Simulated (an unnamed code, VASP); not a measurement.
## One calculation of NaTe4, two programs

INCAR

```
PREC = Accurate ; ENCUT = 520
EDIFF = 1E-6 ; ISMEAR = 0
SIGMA = 0.1 ; LREAL = False
LASPH = True ; NELM = 80
ALGO = Normal ; ISIF = 2
LWAVE = False ; LCHARG = False
GGA = PE ; IVDW = 12
NBANDS = 24
```

The input KPOINTS:

```
regular mesh
0
Gamma
  4 4 6
```

Contents of POSCAR:

```
NaTe4
1.0
    6.2716740000      0.0000000000      0.0000000000
    0.0000000000      6.2716740000      0.0000000000
    0.0000000000      0.0000000000      3.4456506800
Na Te
1 4
Direct
    0.0000000000      0.0000000000      0.5000000000
    0.2500000000      0.7500000000      0.0000000000
    0.2500000000      0.2500000000      0.0000000000
    0.7500000000      0.7500000000      0.0000000000
    0.7500000000      0.2500000000      0.0000000000
```

Input for the unnamed code:

```yaml
crystal:
  lattice:
    - [6.271674, 0.0, 0.0]
    - [0.0, 6.271674, 0.0]
    - [0.0, 0.0, 3.44565068]
  atoms:
    - { symbol: Na, position: [0.0, 0.0, 0.5] }
    - { symbol: Te, position: [0.25, 0.75, 0.0] }
    - { symbol: Te, position: [0.25, 0.25, 0.0] }
    - { symbol: Te, position: [0.75, 0.75, 0.0] }
    - { symbol: Te, position: [0.75, 0.25, 0.0] }
basis:
  ecutwfc: 420
kpoints:
  mp_grid: { grid: [4, 4, 6] }
hamiltonian:
  xc: pbe
  dispersion: d3bj
scf:
  occupations: { method: gaussian, width: 0.1 }
  lower_state_search: "off"
output:
  forces: true
  stress: true
  eigenvalues: true
```

Alike in both runs: task single point; functional PBE; dispersion D3(BJ); k mesh 4 × 4 × 6; occupations gaussian, width 0.1 eV; no spin polarisation.

|  | VASP | unnamed code |
| --- | --- | --- |
| version | VASP 6.6.1 | unnamed code |
| potentials or method | VASP PAW PBE potentials, release 64 (Na_pv, Te) | scalar-relativistic, plane waves, PAW |
| plane-wave cutoff (eV) | 520 | 420 |
| valence electrons in the cell | 31 | 73 |

The unnamed code gave:

- gap on the k mesh at the Fermi level (eV): none
- pressure (GPa): 7.2
- largest component of the traceless stress (GPa): 2.69
- rms of the force components (eV/Å): 0.760

Task: Estimate VASP's values.

Result: gap on the k mesh at the Fermi level (eV): none; pressure (GPa): 7.2; largest component of the traceless stress (GPa): 2.71; rms of the force components (eV/Å): 0.767.

Atom by atom the forces differ by 0.008 eV/Å (rms over components). A gap of «none» marks a metal or a gap that the smearing closes. The two sets of potentials don't hold the same shells in valence.

Caveats: pairwise dispersion overbinds metals, which lowers pressure and volume; forces of over 1 eV/Å show positions far from the minimum, so gaps and moduli don't describe the material at rest. The runs have no spin-orbit coupling, so splittings on Te are missing.

How long it took:

|  | unnamed code | VASP |
| --- | --- | --- |
| wall time | 3.5 s | not given |
| run on | 1 thread | 1 core |
| processor | Intel Xeon 6975P-C (Granite Rapids) | Intel Xeon Platinum 8559C (Emerald Rapids) |
| launch command | `dft run input.yaml --threads 1 --pin off --max-ram 2048MiB --backend cpu --events-out ev --progress --plain --runs-dir out` | `mpirun -np 1 vasp_std > vasp.out` |

Each run was timed once on a shared host, so it is rough. A run may also have computed things that aren't shown. The unnamed code was a development build.
